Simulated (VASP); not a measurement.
Computed with rev-vdW-DF2, VASP's PBE PAW potentials (set 64) (plane waves; VASP 6.6.1). For the first row: Run with 520 eV cut-off, 7×7×7 Γ-centred mesh, Gaussian smearing of 0.050 eV, potentials Sr_sv Te.

| system | energy (eV/atom) |
|---|---|
| SrTe (rock salt) | -2.3451 |
| Sr (fcc) | 0.3900 |
| Te (trig) | -1.5025 |

The references are the elements' solids at the same level; no temperature or zero-point terms are added.  Spin-orbit coupling is left out.

Problem. What is the formation energy per atom of SrTe?

Solution. The references average (1×(0.3900) + 1×(-1.5025))/2 = -0.5562 eV, so the formation energy is -2.3451 − (-0.5562) = -1.789 eV/atom.
